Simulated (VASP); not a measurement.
# ScInTeSe (P3m1) in VASP: relaxation of cell and atoms with PBE

Aim: the relaxation of cell and atoms of ScInTeSe with PBE.

Everything below comes from runs of VASP 6.6.1. Logs are shortened: lines on timing, memory, paths and dates and some standing lists are left out, and cuts for length are marked.

### 1 The crystal as given

Symmetry: P3m1, No. 156, trigonal system. Conventional cell: a = 4.050 Å, b = 4.050 Å, c = 7.150 Å, α = 90.00°, β = 90.00°, γ = 120.00°. Around Sc (site symmetry 3m) lie 3 Se at 2.74 Å and 3 Te at 2.88 Å. Around In (site symmetry 3m) lie 3 Te at 3.01 Å and 3 Se at 3.17 Å. Te (site symmetry 3m) is surrounded by 3 Sc at 2.88 Å and 3 In at 3.01 Å. Around Se (site symmetry 3m) lie 3 Sc at 2.74 Å.

The cell was built by a generator and needn't be a form met in nature.

### 2 Relaxation of cell and atoms, PBE

INCAR reads:

```
ALGO     = Fast           # electronic algorithm
EDIFF    = 1E-4           # SCF threshold, eV
EDIFFG   = -0.08          # ionic threshold
ENCUT    = 520            # plane-wave cutoff, eV
GGA      = PE             # functional
IBRION   = 2              # ionic algorithm
ISIF     = 3              # what is computed and relaxed
ISMEAR   = 0              # smearing method
LASPH    = T              # aspherical terms in the spheres
LCHARG   = F              # write CHGCAR
LREAL    = F              # projectors in reciprocal space
LWAVE    = F              # write WAVECAR
NELM     = 60             # most SCF steps
NSW      = 24             # ionic steps
PREC     = Normal         # precision mode
SIGMA    = 0.15           # smearing width, eV
```

KPOINTS reads:

```
k-points
0
Gamma
  4 4 2
```

POSCAR reads:

```
ScInTeSe
1.0
    4.0500000000      0.0000000000      0.0000000000
   -2.0250000000      3.5074028900      0.0000000000
    0.0000000000      0.0000000000      7.1500000000
Sc In Te Se
1 1 1 1
Direct
    0.0000000000      0.0000000000      0.0000000000
    0.0000000000      0.0000000000      0.5000000000
    0.3333333300      0.6666666700      0.2350000000
    0.6666666700      0.3333333300      0.8000000000
```

Potentials or basis: VASP PAW PBE potentials, release 64 (Sc_sv, In_d, Te, Se).

Run with:

```bash
cat potpaw_PBE.64/Sc_sv/POTCAR potpaw_PBE.64/In_d/POTCAR potpaw_PBE.64/Te/POTCAR potpaw_PBE.64/Se/POTCAR > POTCAR
mpirun -np 1 vasp_std > vasp.out
```

OUTCAR:

```text
EDIFF = 1E-4
   EDIFFG = -0.08
   ENCUT = 520
   GGA = PE
   IBRION = 2
   ISIF = 3
   ISMEAR = 0
   LASPH = T
   LREAL = F
   NELM = 60
   NSW = 24
   PREC = Normal

 ion  position               nearest neighbor table
   1  0.000  0.000  0.000-   4 2.74   4 2.74   4 2.74   3 2.88   3 2.88   3 2.88   2 3.58   2 3.58

   2  0.000  0.000  0.500-   3 3.01   3 3.01   3 3.01   4 3.17   4 3.17   4 3.17   1 3.58   1 3.58

   3  0.333  0.667  0.235-   1 2.88   1 2.88   1 2.88   2 3.01   2 3.01   2 3.01
   4  0.667  0.333  0.800-   1 2.74   1 2.74   1 2.74   2 3.17   2 3.17   2 3.17

  LATTYP: Found a hexagonal cell.
 ALAT       =     4.0500000000
 C/A-ratio  =     1.7654320988

  Lattice vectors:

 A1 = (   4.0500000000,   0.0000000000,   0.0000000000)
 A2 = (  -2.0250000000,   3.5074028900,   0.0000000000)
 A3 = (   0.0000000000,   0.0000000000,   7.1500000000)

Analysis of symmetry for initial positions (statically):
=====================================================================
 Subroutine PRICEL returns:
 Original cell was already a primitive cell.

 Routine SETGRP: Setting up the symmetry group for a
 hexagonal supercell.

 Subroutine GETGRP returns: Found  6 space group operations
 (whereof  6 operations were pure point group operations)
 out of a pool of 24 trial point group operations.

The static configuration has the point symmetry C_3v.

Analysis of symmetry for dynamics (positions and initial velocities):
=====================================================================
 Subroutine PRICEL returns:
 Original cell was already a primitive cell.

 Routine SETGRP: Setting up the symmetry group for a
 hexagonal supercell.

 Subroutine GETGRP returns: Found  6 space group operations
 (whereof  6 operations were pure point group operations)
 out of a pool of 24 trial point group operations.

The dynamic configuration has the point symmetry C_3v.

 Subroutine INISYM returns: Found  6 space group operations
 (whereof  6 operations are pure point group operations),
 and found     1 'primitive' translations

----------------------------------------------------------------------------------------

                                     Primitive cell

  volume of cell :     101.5656

  direct lattice vectors                    reciprocal lattice vectors
     4.050000000  0.000000000  0.000000000     0.246913580  0.142555622  0.000000000
    -2.025000000  3.507402890  0.000000000     0.000000000  0.285111244  0.000000000
     0.000000000  0.000000000  7.150000000     0.000000000  0.000000000  0.139860140

  length of vectors
     4.050000000  4.050000004  7.150000000     0.285111244  0.285111244  0.139860140

  position of ions in fractional coordinates (direct lattice)
     0.000000000  0.000000000  0.000000000
     0.000000000  0.000000000  0.500000000
     0.333333330  0.666666670  0.235000000
     0.666666670  0.333333330  0.800000000

  ion indices of the primitive-cell ions
   primitive index   ion index
                 1           1
                 2           2
                 3           3
                 4           4

----------------------------------------------------------------------------------------

 KPOINTS: k-points

Automatic generation of k-mesh.
 Grid dimensions read from file:
 generate k-points for:    4    4    2

 Generating k-lattice:

  Cartesian coordinates                     Fractional coordinates (reciprocal lattice)
     0.061728395  0.035638905  0.000000000     0.250000000  0.000000000  0.000000000
     0.000000000  0.071277811  0.000000000     0.000000000  0.250000000  0.000000000
     0.000000000  0.000000000  0.069930070     0.000000000  0.000000000  0.500000000

  Length of vectors
     0.071277811  0.071277811  0.069930070

  Shift w.r.t. Gamma in fractional coordinates (k-lattice)
     0.000000000  0.000000000  0.000000000

 Subroutine IBZKPT returns following result:
 ===========================================

 Found      8 irreducible k-points:

 Following reciprocal coordinates:
            Coordinates               Weight
  0.000000  0.000000  0.000000      1.000000
  0.250000  0.000000  0.000000      6.000000
  0.500000  0.000000  0.000000      3.000000
  0.250000  0.250000  0.000000      6.000000
  0.000000  0.000000  0.500000      1.000000
  0.250000  0.000000  0.500000      6.000000
  0.500000  0.000000  0.500000      3.000000
  0.250000  0.250000  0.500000      6.000000
   k-points           NKPTS =      8   k-points in BZ     NKDIM =      8   number of bands    NBANDS=     22
   number of dos      NEDOS =    301   number of ions     NIONS =      4
   total plane-waves  NPLWV =  23040
   dimension x,y,z NGX =    24 NGY =   24 NGZ =   40
   dimension x,y,z NGXF=    48 NGYF=   48 NGZF=   80
   ions per type =               1   1   1   1
   NGX,Y,Z   is equivalent  to a cutoff of   9.85,  9.85,  9.30 a.u.
   NGXF,Y,Z  is equivalent  to a cutoff of  19.70, 19.70, 18.60 a.u.
 SYSTEM =  unknown system
   PREC   = normal    normal or accurate (medium, high low for compatibility)
   ISTART =      0    job   : 0-new  1-cont  2-samecut
   ICHARG =      2    charge: 1-file 2-atom 10-const
   ISPIN  =      1    spin polarized calculation?
   LNONCOLLINEAR =      F non collinear calculations
   LSORBIT =      F    spin-orbit coupling
   LASPH  =      T    aspherical Exc in radial PAW
   ENCUT  =  520.0 eV  38.22 Ry    6.18 a.u.   7.53  7.53 13.29*2*pi/ulx,y,z
   NELM   =     60;   NELMIN=  2; NELMDL= -5     # of ELM steps
   EDIFF  = 0.1E-03   stopping-criterion for ELM
   LREAL  =      F    real-space projection
   EDIFFG = -.8E-01   stopping-criterion for IOM
   NSW    =     24    number of steps for IOM
   IBRION =      2    ionic relax: 0-MD 1-quasi-New 2-CG
   NFREE  =      1    steps in history (QN), initial steepest desc. (CG)
   ISIF   =      3    stress and relaxation
   ISYM   =      2    0-nonsym 1-usesym 2-fastsym
   POTIM  = 0.5000    time-step for ionic-motion
   TEBEG  =    0.0;   TEEND  =   0.0 temperature during run
   PSTRESS=    0.0 pullay stress
   NELECT =      36.0000    total number of electrons
   NUPDOWN=      -1.0000    fix difference up-down
   EMIN   =  10.00;   EMAX   =-10.00  energy-range for DOS
   EFERMI =   0.00;   METHOD = LEGACY
   ISMEAR =     0;   SIGMA  =   0.15  broadening in eV -4-tet -1-fermi 0-gaus
   EFERMI_NEDOS =   21; number of points for ismear=-14 and -15
   IALGO  =     68    algorithm
   IMIX   =      4    mixing-type and parameters
     AMIX     =   0.40;   BMIX     =  1.00
     AMIX_MAG =   1.60;   BMIX_MAG =  1.00
  volume/ion in A,a.u.               =      25.39       171.35
  Fermi-wavevector in a.u.,A,eV,Ry     =   1.158582  2.189402 18.263265  1.342312
  Thomas-Fermi vector in A             =   2.295183
   LORBIT       =      0    0 simple, 1 ext, 2 COOP (PROOUT), +10 PAW based schemes
   GGA     = PE    functional components
   LHFCALC =     F    Hartree Fock is set to
   AEXX    =    0.0000 exact exchange contribution
   IVDW    =     0    specifies the selected vdW correction
   LEPSILON=     F    determine dielectric tensor
   LRPA    =     F    only Hartree local field effects (RPA)
 conjugate gradient relaxation of ions
 non-spin polarized calculation
 RMM-DIIS sequential band-by-band and
 Gauss-broadening in eV      SIGMA  =   0.15
  energy-cutoff  :      520.00
  volume of cell :      101.57
 maximum number of plane-waves:      2747
   NGX = 15   NGY = 15   NGZ = 27

--------------------------------------- Ionic step        1  -------------------------------------------

 number of electron      35.9999992 magnetization

 Free energy of the ion-electron system (eV)
  ---------------------------------------------------
  ext. energy  EPLUGINS =         0.00000000
  ---------------------------------------------------
  free energy    TOTEN  =       -18.92308955 eV

  energy without entropy =      -18.90542916  energy(sigma->0) =      -18.91425936

------------------------ aborting loop because EDIFF is reached ----------------------------------------

  FORCE on cell =-STRESS in cart. coord.  units (eV):
  Direction    XX          YY          ZZ          XY          YZ          ZX
  --------------------------------------------------------------------------------------
  -------------------------------------------------------------------------------------
  Total        3.4943988      3.4943988      5.2903286     -0.0000000      0.0000000      0.0000000
  in kB       55.1234420     55.1234421     83.4538758     -0.0000000      0.0000000      0.0000000
  external PRESSURE =      64.5669200 kB  Pullay stress =       0.0000000 kB

 VOLUME and BASIS-vectors are now :
 -----------------------------------------------------------------------------
  energy-cutoff  :      520.00
  volume of cell :      101.57
      direct lattice vectors                 reciprocal lattice vectors
     4.050000000  0.000000000  0.000000000     0.246913580  0.142555622  0.000000000
    -2.025000000  3.507402890  0.000000000     0.000000000  0.285111244  0.000000000
     0.000000000  0.000000000  7.150000000     0.000000000  0.000000000  0.139860140

 POSITION                                       TOTAL-FORCE (eV/Angst)
 -----------------------------------------------------------------------------------
      0.00000      0.00000      0.00000        -0.000000     -0.000000     -1.114085
      0.00000      0.00000      3.57500        -0.000000     -0.000000      1.086700
     -0.00000      2.33827      1.68025         0.000000     -0.000000     -0.382141
      2.02500      1.16913      5.72000         0.000000      0.000000      0.409525
 -----------------------------------------------------------------------------------
    total drift:                               -0.000002      0.000001      0.004339

  FREE ENERGIE OF THE ION-ELECTRON SYSTEM (eV)
  ---------------------------------------------------
  free  energy   TOTEN  =       -18.9230895505 eV

  energy  without entropy=      -18.9054291641  energy(sigma->0) =      -18.91425936

--------------------------------------- Ionic step        2  -------------------------------------------

 number of electron      35.9999986 magnetization

 E-fermi :   4.7759     XC(G=0):  -9.1898

 val. band max:        4.2283170782   @ k =   0.2500   0.0000   0.0000
 cond. band min:       4.8215599820   @ k =   0.5000   0.0000   0.5000
 fundamental gap:      0.5932429038
 Fermi energy:         4.7758744801

 k-point     1 :       0.0000    0.0000    0.0000
  band No.  band energies     occupation
      1     -45.9274      2.00000
      2     -24.5426      2.00000
      3     -24.4917      2.00000
      4     -24.4917      2.00000
      5      -9.5440      2.00000
      6      -9.5440      2.00000
[... 14 lines left out ...]
     21       5.7455      0.00000
     22       7.3259      0.00000
[... 385 lines left out ...]
 POSITION                                       TOTAL-FORCE (eV/Angst)
 -----------------------------------------------------------------------------------
      0.00000      0.00000      7.75107         0.000000      0.000000      0.229164
     -2.05806      3.56466      4.02496        -0.000000     -0.000000     -0.074327
     -0.00000      2.37644      1.71146        -0.000000     -0.000000     -0.160553
      2.05806      1.18822      6.40093        -0.000000      0.000000      0.005716
 -----------------------------------------------------------------------------------
    total drift:                               -0.000002      0.000001      0.022539

  FREE ENERGIE OF THE ION-ELECTRON SYSTEM (eV)
  ---------------------------------------------------
  free  energy   TOTEN  =       -19.3859545044 eV

  energy  without entropy=      -19.3787139434  energy(sigma->0) =      -19.38233422

--------------------------------------- Ionic step        8  -------------------------------------------

 number of electron      35.9999978 magnetization

 Free energy of the ion-electron system (eV)
  ---------------------------------------------------
  ext. energy  EPLUGINS =         0.00000000
  ---------------------------------------------------
  free energy    TOTEN  =       -19.39403715 eV

  energy without entropy =      -19.38677418  energy(sigma->0) =      -19.39040566

 E-fermi :   4.7404     XC(G=0):  -9.2350

 val. band max:        4.3915444930   @ k =   0.0000   0.0000   0.5000
 cond. band min:       4.7859536418   @ k =   0.5000   0.0000   0.5000
 fundamental gap:      0.3944091488
 Fermi energy:         4.7403837329

 k-point     1 :       0.0000    0.0000    0.0000
  band No.  band energies     occupation
      1     -45.5231      2.00000
      2     -24.1516      2.00000
      3     -24.1101      2.00000
      4     -24.1101      2.00000
      5      -9.6665      2.00000
      6      -9.6665      2.00000
[... 14 lines left out ...]
     21       6.2095      0.00000
     22       8.0020      0.00000
[... 195 lines left out ...]
 POSITION                                       TOTAL-FORCE (eV/Angst)
 -----------------------------------------------------------------------------------
     -0.00000      0.00000      7.85667        -0.000000      0.000000      0.007546
      4.10878      0.00000      4.05801         0.000000     -0.000000     -0.028410
     -0.00000      2.37220      1.69759        -0.000000      0.000000      0.038148
      2.05439      1.18610      6.48123         0.000000     -0.000000     -0.017284
 -----------------------------------------------------------------------------------
    total drift:                               -0.000002      0.000001      0.014486

  FREE ENERGIE OF THE ION-ELECTRON SYSTEM (eV)
  ---------------------------------------------------
  free  energy   TOTEN  =       -19.3940371476 eV

  energy  without entropy=      -19.3867741795  energy(sigma->0) =      -19.39040566

 reached required accuracy - stopping structural energy minimisation
```

Run time: 99 s. Hardware: 1 thread of AMD EPYC 7R13 (Zen 3), shared host; peak memory 0.15 GiB.

Results:

```
Free energy                            : -19.3940 eV
Relaxed volume                         : 28.97 Å³/atom
Relaxed cell                           : a = 4.109 Å, b = 4.109 Å, c = 7.926 Å, α = 90.00°, β = 90.00°, γ = 120.00°
Space group after relaxing (to 0.05 Å) : P3m1 (No. 156)
Energy gained by relaxing              : 117.7 meV/atom
Ionic steps                            : 8
Pressure after relaxing                : 0.1 GPa
Largest force after relaxing           : 0.038 eV/Å
Band gap on the k mesh                 : none (metal or under the smearing width)
```

Forces in eV/Å, atoms in the order of the input:
```
Sc   0.000  0.000  0.008
In   0.000  0.000 -0.028
Te   0.000  0.000  0.038
Se   0.000  0.000 -0.017
```

The path:
```tsv
step	energy change (eV)	largest force (eV/Å)	pressure (GPa)	volume (Å³)
1	0.0000	1.1141	6.46	101.57
2	-0.3275	0.7503	-1.47	117.35
3	-0.3313	0.7298	-0.75	115.59
4	-0.4035	0.5032	-0.46	115.16
5	-0.4434	0.3329	0.03	114.62
6	-0.4460	0.4428	0.20	114.46
7	-0.4629	0.2292	0.14	115.11
8	-0.4709	0.0381	0.06	115.89
```

Final structure:
```
CELL_PARAMETERS angstrom
4.10878 0.00000 0.00000
-2.05439 3.55831 0.00000
0.00000 0.00000 7.92643
ATOMIC_POSITIONS crystal
Sc 0.00000 0.00000 0.99120
In 0.00000 0.00000 0.51196
Te 0.33333 0.66667 0.21417
Se 0.66667 0.33333 0.81767
```

Caveat: the k mesh is coarse (spacing up to 0.45 Å⁻¹), so the values aren't converged; the relaxation stopped at a loose force limit of 0.08 eV/Å, so its end isn't a converged minimum. The run has no spin-orbit coupling, so splittings on Te are missing.
